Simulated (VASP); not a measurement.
Level of theory: r2SCAN meta-GGA, VASP's PBE PAW potentials (set 64) (plane waves; VASP).

Input for VASP

INCAR:
```
SYSTEM = NaInSe2
PREC = Accurate
ENCUT = 400
EDIFF = 1E-6
NELM = 100
ALGO = Normal
LREAL = .FALSE.
LASPH = .TRUE.
ISMEAR = 0
SIGMA = 0.05
METAGGA = R2SCAN
LMIXTAU = .TRUE.
LMAXMIX = 4
LWAVE = .FALSE.
LCHARG = .FALSE.
IBRION = 2
ISIF = 3
NSW = 60
EDIFFG = -0.02
```

### POSCAR
```
NaInSe2
1
    1.9905867997     1.1492657273     6.9313953061
   -1.9905867997     1.1492657273     6.9313953061
    0.0000000000    -2.2985314547     6.9313953061
Na In Se
1 1 2
Direct
  0.5000000000   0.5000000000   0.5000000000
  0.0000000000   0.0000000000   0.0000000000
  0.7405398285   0.7405398285   0.7405398285
  0.2594601715   0.2594601715   0.2594601715
```

### KPOINTS
```
Automatic mesh
0
Gamma
6 6 6
0 0 0
```

POTCAR, in this order: Na_pv In_d Se (PBE.64 set). Program: vasp_std.

The resulting files:

File OSZICAR:
```
       N       E                     dE             d eps       ncg     rms          rms(c)
DAV:   1     0.209970605526E+03    0.20997E+03   -0.13572E+04  1280   0.148E+03
DAV:   2    -0.355561981515E+02   -0.24553E+03   -0.23655E+03  1312   0.382E+02
DAV:   3    -0.630130303324E+02   -0.27457E+02   -0.26257E+02  1708   0.137E+02
DAV:   4    -0.639702227031E+02   -0.95719E+00   -0.95324E+00  1528   0.246E+01
DAV:   5    -0.640114507336E+02   -0.41228E-01   -0.41216E-01  1924   0.522E+00    0.671E+00
DAV:   6    -0.609401222327E+02    0.30713E+01   -0.28195E+00  1680   0.392E+01    0.427E+00
DAV:   7    -0.578609030172E+02    0.30792E+01   -0.87567E-01  1308   0.848E+00    0.164E+00
DAV:   8    -0.585948104804E+02   -0.73391E+00   -0.93908E-01  1548   0.815E+00    0.146E+00
DAV:   9    -0.586027262981E+02   -0.79158E-02   -0.15394E-01  1336   0.335E+00    0.864E-01
DAV:  10    -0.586932155233E+02   -0.90489E-01   -0.29133E-02  1428   0.204E+00    0.746E-01
DAV:  11    -0.587731634659E+02   -0.79948E-01   -0.38462E-02  1344   0.179E+00    0.346E-01
DAV:  12    -0.587871071470E+02   -0.13944E-01   -0.18083E-02  1476   0.133E+00    0.202E-01
DAV:  13    -0.587863516163E+02    0.75553E-03   -0.44523E-03  1332   0.858E-01    0.254E-01
DAV:  14    -0.587847689661E+02    0.15827E-02   -0.43591E-03  1288   0.722E-01    0.172E-01
DAV:  15    -0.587891038258E+02   -0.43349E-02   -0.20850E-03  1316   0.457E-01    0.655E-02
DAV:  16    -0.587891422899E+02   -0.38464E-04   -0.20797E-04  1832   0.126E-01    0.605E-02
DAV:  17    -0.587889470939E+02    0.19520E-03   -0.74694E-05  1372   0.105E-01    0.246E-02
DAV:  18    -0.587891154467E+02   -0.16835E-03   -0.17663E-04  1320   0.133E-01    0.364E-02
DAV:  19    -0.587891189523E+02   -0.35056E-05   -0.74423E-06  1428   0.220E-02    0.221E-02
DAV:  20    -0.587891210667E+02   -0.21144E-05   -0.41194E-07   888   0.696E-03    0.225E-02
DAV:  21    -0.587891396757E+02   -0.18609E-04   -0.88286E-06  1180   0.310E-02    0.683E-03
DAV:  22    -0.587891403653E+02   -0.68964E-06   -0.75204E-07   880   0.109E-02
   1 F= -.58789140E+02 E0= -.58789140E+02  d E =-.587891E+02
       N       E                     dE             d eps       ncg     rms          rms(c)
DAV:   1    -0.588229514347E+02   -0.33812E-01   -0.10247E+00  1724   0.178E+01    0.136E+00
DAV:   2    -0.587957490767E+02    0.27202E-01   -0.55659E-02  1728   0.457E+00    0.487E-01
DAV:   3    -0.587900420806E+02    0.57070E-02   -0.14533E-02  1700   0.213E+00    0.229E-01
DAV:   4    -0.587888628884E+02    0.11792E-02   -0.56112E-03  1312   0.813E-01    0.109E-01
DAV:   5    -0.587902196794E+02   -0.13568E-02   -0.28335E-03  1304   0.532E-01    0.402E-02
DAV:   6    -0.587905742985E+02   -0.35462E-03   -0.77325E-04  1304   0.322E-01    0.305E-02
DAV:   7    -0.587907008241E+02   -0.12653E-03   -0.63573E-05  1408   0.680E-02    0.208E-02
DAV:   8    -0.587907008682E+02   -0.44073E-07   -0.20271E-06  1344   0.148E-02
   2 F= -.58790701E+02 E0= -.58790701E+02  d E =-.156050E-02
       N       E                     dE             d eps       ncg     rms          rms(c)
DAV:   1    -0.587937688241E+02   -0.30680E-02   -0.88235E-02  1728   0.511E+00    0.424E-01
DAV:   2    -0.587913426050E+02    0.24262E-02   -0.50664E-03  1712   0.143E+00    0.147E-01
DAV:   3    -0.587908769375E+02    0.46567E-03   -0.12593E-03  1700   0.608E-01    0.667E-02
DAV:   4    -0.587906665490E+02    0.21039E-03   -0.69590E-04  1296   0.292E-01    0.303E-02
DAV:   5    -0.587909569330E+02   -0.29038E-03   -0.35641E-04  1296   0.194E-01    0.154E-02
DAV:   6    -0.587909940959E+02   -0.37163E-04   -0.54441E-05  1324   0.881E-02    0.966E-03
DAV:   7    -0.587910042068E+02   -0.10111E-04   -0.52416E-06  1388   0.205E-02    0.516E-03
DAV:   8    -0.587910045858E+02   -0.37897E-06   -0.15431E-07   780   0.461E-03
   3 F= -.58791005E+02 E0= -.58791005E+02  d E =-.186422E-02
```

File OUTCAR:
```
------------------------ aborting loop because EDIFF is reached ----------------------------------------
  FORCE on cell =-STRESS in cart. coord.  units (eV):
  Direction    XX          YY          ZZ          XY          YZ          ZX
  --------------------------------------------------------------------------------------
  Total        0.0229064      0.0229064     -0.0294339      0.0000000      0.0000000      0.0000000
  in kB        0.3822696      0.3822696     -0.4912029      0.0000000      0.0000000      0.0000000
  external PRESSURE =       0.0911121 kB  Pullay stress =       0.0000000 kB
  volume of cell :       96.01
      direct lattice vectors                 reciprocal lattice vectors
     1.996850663  1.152882170  6.950497558     0.250394288  0.144565222  0.047958197
    -1.996850663  1.152882170  6.950497558    -0.250394288  0.144565222  0.047958197
    -0.000000000 -2.305764340  6.950497558     0.000000000 -0.289130444  0.047958197
 POSITION                                       TOTAL-FORCE (eV/Angst)
 -----------------------------------------------------------------------------------
     -0.00000     -0.00000     10.42575        -0.000000     -0.000000      0.000000
     -0.00000      0.00000      0.00000         0.000000     -0.000000      0.000000
     -0.00000     -0.00000     15.44459        -0.000000     -0.000000      0.015448
     -0.00000     -0.00000      5.40690         0.000000      0.000000     -0.015448
 -----------------------------------------------------------------------------------
    total drift:                               -0.000000     -0.000000     -0.000000
  FREE ENERGIE OF THE ION-ELECTRON SYSTEM (eV)
  ---------------------------------------------------
  free  energy   TOTEN  =       -58.7910045858 eV

  energy  without entropy=      -58.7910045858  energy(sigma->0) =      -58.79100459

 reached required accuracy - stopping structural energy minimisation
```
(Selected blocks of OUTCAR.)

**CONTCAR**
```
NaInSe2
   1.00000000000000
     1.9968506633513596    1.1528821697463716    6.9504975580542414
    -1.9968506633513596    1.1528821697463716    6.9504975580542414
    -0.0000000000000000   -2.3057643395933334    6.9504975580542867
  Na              In              Se
     1     1     2
Direct
     0.5000000000000000    0.5000000000000000    0.5000000000000000
     0.0000000000000000    0.0000000000000000    0.0000000000000000
     0.7406947420256089    0.7406947420256089    0.7406947420256089
     0.2593052579743911    0.2593052579743911    0.2593052579743910
```

File OUTCAR:
```
 val. band max:        2.9256909344   @ k =   0.3333   0.3333   0.1667

 cond. band min:       4.4320092777   @ k =   0.5000   0.5000  -0.0000


 Fermi energy:         3.1805761448

 k-point     1 :       0.0000    0.0000    0.0000
  band No.  band energies     occupation
      1     -20.9385      2.00000
      2     -20.9299      2.00000
      3     -20.9299      2.00000
      4     -11.4373      2.00000
      5     -11.4373      2.00000
      6     -11.3664      2.00000
      7     -11.3230      2.00000
      8     -11.3230      2.00000
      9     -10.2366      2.00000
     10      -9.1868      2.00000
     11      -1.7824      2.00000
     12       2.5080      2.00000
     13       2.6072      2.00000
     14       2.6072      2.00000
     15       2.7717      2.00000
     16       2.7717      2.00000
     17       4.6452      0.00000
     18       6.9139      0.00000
     19       8.9368      0.00000
     20       8.9368      0.00000

 k-point     2 :       0.1667   -0.0000   -0.0000
  band No.  band energies     occupation
      1     -20.9376      2.00000
      2     -20.9337      2.00000
      3     -20.9307      2.00000
      4     -11.5290      2.00000
      5     -11.4256      2.00000
      6     -11.3510      2.00000
      7     -11.3325      2.00000
      8     -11.3180      2.00000
      9     -10.0316      2.00000
     10      -8.9712      2.00000
     11      -1.6614      2.00000
     12       1.0448      2.00000
     13       1.7641      2.00000
     14       2.0596      2.00000
     15       2.4530      2.00000
     16       2.8295      2.00000
     17       5.8608      0.00000
     18       7.5525      0.00000
     19       8.5667      0.00000
     20       9.5202      0.00000

 k-point     3 :       0.3333   -0.0000   -0.0000
  band No.  band energies     occupation
      1     -20.9412      2.00000
      2     -20.9355      2.00000
      3     -20.9323      2.00000
      4     -11.6925      2.00000
      5     -11.4121      2.00000
...
```

Unless said otherwise, spin-orbit coupling is left out, though it shifts the bands of the heavy elements here.

The structure comes from a computed database's NaInSe2 entry (R-3m); how it stands against other phases isn't given here. This run relaxes it. Symmetry was kept, so distortions that lower it aren't found. The start is the result of an earlier pass.
